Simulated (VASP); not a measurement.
These are PBEsol GGA, VASP's PBE PAW potentials (set 64) (plane waves; VASP 6.6.1) values and carry that method's errors.

The input files of a VASP run:

**KPOINTS**
```
K-points
0
gamma
 12 12 7
```

INCAR:
```
! general
SYSTEM  = Ho
PREC    = Accurate
ENCUT   = 520
LREAL   = .FALSE.
LASPH   = .TRUE.   ! aspherical one-centre terms

! electronic loop
EDIFF   = 1E-7   ! SCF stop (eV)
NELM    = 100
ALGO    = Normal
LMAXMIX = 6   ! l cut-off of mixed one-centre charges

! smearing
ISMEAR  = 1   ! Methfessel-Paxton
SIGMA   = 0.1   ! width (eV)

! functional
GGA     = PS   ! PBEsol

! ions
IBRION  = 2   ! conjugate gradients
NSW     = 30   ! most ionic steps
ISIF    = 4
EDIFFG  = -0.01

! output
LWAVE   = .FALSE.
LCHARG  = .FALSE.
```

**POSCAR**
```
Ho
1
    1.7739990783    -3.0726565892     0.0000000000
    1.7739990783     3.0726565892     0.0000000000
    0.0000000000     0.0000000000     5.4474511488
Ho
2
Direct
  0.3333330000   0.6666670000   0.2500000000
  0.6666670000   0.3333330000   0.7500000000
```

POTCAR, in this order: Ho_3 (PBE.64 set). Program: vasp_std.

Output of the run:

OSZICAR:
```
       N       E                     dE             d eps       ncg     rms          rms(c)
DAV:   1     0.960899707188E+02    0.96090E+02   -0.81780E+03  2144   0.129E+03
DAV:   2    -0.442333701846E+01   -0.10051E+03   -0.98949E+02  2864   0.580E+02
DAV:   3    -0.965282322473E+01   -0.52295E+01   -0.49831E+01  3263   0.994E+01
DAV:   4    -0.986697115937E+01   -0.21415E+00   -0.19780E+00  3401   0.130E+01
DAV:   5    -0.987242789743E+01   -0.54567E-02   -0.53328E-02  3292   0.212E+00    0.250E+01
DAV:   6    -0.986600074438E+01    0.64272E-02   -0.28155E-02  3324   0.224E+00    0.149E+01
DAV:   7    -0.987211875811E+01   -0.61180E-02   -0.46902E-02  3179   0.301E+00    0.313E-01
DAV:   8    -0.987177469094E+01    0.34407E-03   -0.27977E-03  2815   0.588E-01    0.643E-02
DAV:   9    -0.987178312789E+01   -0.84369E-05   -0.22888E-04  3339   0.188E-01    0.321E-02
DAV:  10    -0.987177808445E+01    0.50434E-05   -0.22190E-05  3292   0.502E-02    0.335E-02
DAV:  11    -0.987177827759E+01   -0.19315E-06   -0.13790E-06  3175   0.125E-02    0.418E-03
DAV:  12    -0.987177838545E+01   -0.10786E-06   -0.14566E-07  1886   0.481E-03    0.168E-03
DAV:  13    -0.987177836700E+01    0.18458E-07   -0.31532E-08  1698   0.479E-03
   1 F= -.98717784E+01 E0= -.98709814E+01  d E =-.987178E+01
       N       E                     dE             d eps       ncg     rms          rms(c)
DAV:   1    -0.987783146825E+01   -0.60531E-02   -0.20989E-01  2916   0.417E+00    0.308E-01
DAV:   2    -0.987509151991E+01    0.27399E-02   -0.59114E-03  3183   0.953E-01    0.199E-01
DAV:   3    -0.987380628899E+01    0.12852E-02   -0.16184E-03  3515   0.382E-01    0.105E-01
DAV:   4    -0.987380742235E+01   -0.11334E-05   -0.21031E-04  3012   0.118E-01    0.435E-02
DAV:   5    -0.987380716634E+01    0.25602E-06   -0.92893E-06  3732   0.357E-02    0.633E-03
DAV:   6    -0.987380704701E+01    0.11933E-06   -0.32911E-07  2516   0.530E-03    0.246E-03
DAV:   7    -0.987380702749E+01    0.19523E-07   -0.31770E-08  1563   0.344E-03
   2 F= -.98738070E+01 E0= -.98732338E+01  d E =-.202866E-02
       N       E                     dE             d eps       ncg     rms          rms(c)
DAV:   1    -0.987893170669E+01   -0.51247E-02   -0.22773E-01  2906   0.434E+00    0.320E-01
DAV:   2    -0.987590044188E+01    0.30313E-02   -0.64432E-03  3150   0.996E-01    0.207E-01
DAV:   3    -0.987451102797E+01    0.13894E-02   -0.17050E-03  3512   0.390E-01    0.118E-01
DAV:   4    -0.987450562977E+01    0.53982E-05   -0.22536E-04  3046   0.123E-01    0.463E-02
DAV:   5    -0.987450513414E+01    0.49563E-06   -0.10436E-05  3715   0.377E-02    0.538E-03
DAV:   6    -0.987450503415E+01    0.99988E-07   -0.40527E-07  2616   0.584E-03
   3 F= -.98745050E+01 E0= -.98742047E+01  d E =-.272667E-02
```

File OUTCAR:
```
------------------------ aborting loop because EDIFF is reached ----------------------------------------
  FORCE on cell =-STRESS in cart. coord.  units (eV):
  Direction    XX          YY          ZZ          XY          YZ          ZX
  --------------------------------------------------------------------------------------
  Total       -0.0457579     -0.0457579     -0.0526010      0.0000000     -0.0000000      0.0000000
  in kB       -1.2344847     -1.2344847     -1.4191034      0.0000000     -0.0000000      0.0000000
  external PRESSURE =      -1.2960243 kB  Pullay stress =       0.0000000 kB
  volume of cell :       59.39
      direct lattice vectors                 reciprocal lattice vectors
     1.762166679 -3.052162271  0.000000000     0.283741604 -0.163818289 -0.000000000
     1.762166679  3.052162271  0.000000000     0.283741604  0.163818289  0.000000000
     0.000000000 -0.000000000  5.520852629    -0.000000000 -0.000000000  0.181131442
 POSITION                                       TOTAL-FORCE (eV/Angst)
 -----------------------------------------------------------------------------------
      1.76217      1.01739      1.38021        -0.000000     -0.000000      0.000000
      1.76217     -1.01739      4.14064         0.000000      0.000000     -0.000000
 -----------------------------------------------------------------------------------
    total drift:                                0.000000      0.000086     -0.000011
  FREE ENERGIE OF THE ION-ELECTRON SYSTEM (eV)
  ---------------------------------------------------
  free  energy   TOTEN  =        -9.8745050342 eV

  energy  without entropy=       -9.8736039540  energy(sigma->0) =       -9.87420467

 reached required accuracy - stopping structural energy minimisation
```
(Selected blocks of OUTCAR.)

**CONTCAR**
```
Ho
   1.00000000000000
     1.7621666789297110   -3.0521622712025813    0.0000000000000000
     1.7621666789297110    3.0521622712025813    0.0000000000000000
     0.0000000000000000   -0.0000000000000000    5.5208526287973516
  Ho
     2
Direct
     0.3333330000000032    0.6666669999999968    0.2500000000000000
     0.6666669999999968    0.3333330000000032    0.7500000000000000
```

### OUTCAR
```
 val. band max:        3.0734730069   @ k =   0.1667   0.1667   0.0000

 cond. band min:       3.0906823198   @ k =   0.1667   0.0833   0.1429


 Fermi energy:         3.0785096392

 k-point     1 :       0.0000    0.0000    0.0000
  band No.  band energies     occupation
      1     -21.1399      2.00000
      2     -20.5034      2.00000
      3     -20.5034      2.00000
      4     -20.3822      2.00000
      5     -20.3822      2.00000
      6     -20.3330      2.00000
      7      -2.3189      2.00000
      8       0.7787      2.00000
      9       4.4248     -0.00000
     10       4.9955     -0.00000
     11       4.9955     -0.00000
     12       5.3895      0.00000
     13       5.7468      0.00000

 k-point     2 :       0.0833   -0.0000    0.0000
  band No.  band energies     occupation
      1     -21.1234      2.00000
      2     -20.5374      2.00000
      3     -20.5150      2.00000
      4     -20.4183      2.00000
      5     -20.3865      2.00000
      6     -20.3409      2.00000
      7      -2.1433      2.00000
      8       0.9501      2.00000
      9       4.2106     -0.00000
     10       4.5707     -0.00000
     11       5.1629      0.00000
     12       5.5289      0.00000
     13       5.7177      0.00000

 k-point     3 :       0.1667    0.0000    0.0000
  band No.  band energies     occupation
      1     -21.0761      2.00000
      2     -20.6301      2.00000
      3     -20.5456      2.00000
      4     -20.5142      2.00000
      5     -20.3990      2.00000
      6     -20.3647      2.00000
      7      -1.6425      2.00000
      8       1.4068      2.00000
      9       3.6808     -0.00000
     10       3.9400     -0.00000
     11       5.0678     -0.00000
     12       5.6214      0.00000
     13       5.6687      0.00000

 k-point     4 :       0.2500    0.0000    0.0000
  band No.  band energies     occupation
      1     -21.0045      2.00000
      2     -20.7572      2.00000
      3     -20.6389      2.00000
...
```

The 4f electrons are frozen in the core of the lanthanide potential, so the 4f levels and their magnetism are missing. Ho is a metal: the small distance between the printed band edges comes from the finite k-mesh and isn't a gap.

The crystal is elemental Ho in the hcp structure. This run relaxes the cell's shape and the atoms at fixed volume. Symmetry was kept, so distortions that lower it aren't found.
